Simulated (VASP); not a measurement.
Input for VASP

File POSCAR:
```
Pb
1
    0.0000000000     2.5245000000     2.5245000000
    2.5245000000     0.0000000000     2.5245000000
    2.5245000000     2.5245000000     0.0000000000
Pb
1
Direct
  0.0000000000   0.0000000000   0.0000000000
```

INCAR:
```
SYSTEM = Pb
PREC = Accurate
ENCUT = 400
EDIFF = 1E-6
NELM = 100
ALGO = Normal
LREAL = .FALSE.
LASPH = .TRUE.
ISMEAR = 1
SIGMA = 0.1
GGA = PE
LMAXMIX = 4
LWAVE = .FALSE.
LCHARG = .FALSE.
ISIF = 2
```

### KPOINTS
```
Automatic mesh
0
Monkhorst-Pack
9 8 4
0 0 0
```

POTCAR, in this order: Pb_d (PBE.64 set). Program: vasp_std.

What VASP printed:

File standard output:
```
 POSCAR found type information on POSCAR Pb
 POSCAR found :  1 types and       1 ions
 Reading from existing POTCAR
 Reading from existing POTCAR
 LDA part: xc-table for (Slater+PW92), standard interpolation

 -----------------------------------------------------------------------------
|                                                                             |
|           W    W    AA    RRRRR   N    N  II  N    N   GGGG   !!!           |
|           W    W   A  A   R    R  NN   N  II  NN   N  G    G  !!!           |
|           W    W  A    A  R    R  N N  N  II  N N  N  G       !!!           |
|           W WW W  AAAAAA  RRRRR   N  N N  II  N  N N  G  GGG   !            |
|           WW  WW  A    A  R   R   N   NN  II  N   NN  G    G                |
|           W    W  A    A  R    R  N    N  II  N    N   GGGG   !!!           |
|                                                                             |
|     Your reciprocal lattice and k-lattice belong to different lattice       |
|     classes:                                                                |
|                                                                             |
|        The reciprocal lattice is body-centered cubic,                       |
|        whereas your k-lattice is triclinic.                                 |
|                                                                             |
|     Results are often still useful ...                                      |
|                                                                             |
 -----------------------------------------------------------------------------

 POSCAR, INCAR and KPOINTS ok, starting setup
 WAVECAR not read
 entering main loop
       N       E                     dE             d eps       ncg     rms          rms(c)
DAV:   1     0.954694466380E+02    0.95469E+02   -0.63921E+03  3216   0.120E+03
DAV:   2     0.750598816247E+00   -0.94719E+02   -0.93195E+02  3264   0.301E+02
DAV:   3    -0.347855633311E+01   -0.42292E+01   -0.42071E+01  3775   0.759E+01
DAV:   4    -0.357306893150E+01   -0.94513E-01   -0.94484E-01  3808   0.129E+01
DAV:   5    -0.357721193422E+01   -0.41430E-02   -0.41429E-02  3960   0.233E+00    0.475E-01
DAV:   6    -0.356944000143E+01    0.77719E-02   -0.13923E-02  3900   0.218E+00    0.244E-01
DAV:   7    -0.356777113409E+01    0.16689E-02   -0.62914E-03  3804   0.139E+00    0.894E-02
DAV:   8    -0.356777694527E+01   -0.58112E-05   -0.41336E-04  3621   0.388E-01    0.111E-02
DAV:   9    -0.356777358896E+01    0.33563E-05   -0.12270E-05  4065   0.663E-02    0.516E-03
DAV:  10    -0.356777325322E+01    0.33574E-06   -0.14032E-06  3061   0.118E-02
   1 F= -.35677733E+01 E0= -.35679094E+01  d E =0.408343E-03
```

**OUTCAR**
```
------------------------ aborting loop because EDIFF is reached ----------------------------------------
  FORCE on cell =-STRESS in cart. coord.  units (eV):
  Direction    XX          YY          ZZ          XY          YZ          ZX
  --------------------------------------------------------------------------------------
  Total       -0.0584777     -0.0584777     -0.0584777      0.0000000     -0.0000000      0.0000000
  in kB       -2.9116884     -2.9116884     -2.9116884      0.0000000     -0.0000000      0.0000000
  external PRESSURE =      -2.9116884 kB  Pullay stress =       0.0000000 kB
  volume of cell :       32.18
      direct lattice vectors                 reciprocal lattice vectors
     0.000000000  2.524500000  2.524500000    -0.198059022  0.198059022  0.198059022
     2.524500000  0.000000000  2.524500000     0.198059022 -0.198059022  0.198059022
     2.524500000  2.524500000  0.000000000     0.198059022  0.198059022 -0.198059022
 POSITION                                       TOTAL-FORCE (eV/Angst)
 -----------------------------------------------------------------------------------
      0.00000      0.00000      0.00000         0.000000     -0.000000     -0.000000
 -----------------------------------------------------------------------------------
    total drift:                               -0.000000     -0.000000     -0.000000
  FREE ENERGIE OF THE ION-ELECTRON SYSTEM (eV)
  ---------------------------------------------------
  free  energy   TOTEN  =        -3.5677732532 eV

  energy  without entropy=       -3.5681815964  energy(sigma->0) =       -3.56790937
```
(Selected blocks of OUTCAR.)

### Question
From input and log, find the fault in this run and mend it.

### Answer
The cause: the mesh has unequal divisions along equivalent axes and breaks the lattice's symmetry. The run ends without an error. Against the sound run, the energy per atom (σ→0) rises by 0.011 eV/atom; the pressure rises by 0.12 GPa. To mend it, correct KPOINTS.
**KPOINTS**
```
Automatic mesh
0
Gamma
9 9 9
0 0 0
```
The mended run (PBE GGA, plane waves, VASP's PBE PAW potentials (set 64)) converges, and its OSZICAR ends with
```
   1 F= -.35789319E+01 E0= -.35786843E+01  d E =-.742870E-03
```

The compound is Pb in the fcc structure. The cell was not relaxed at this level.
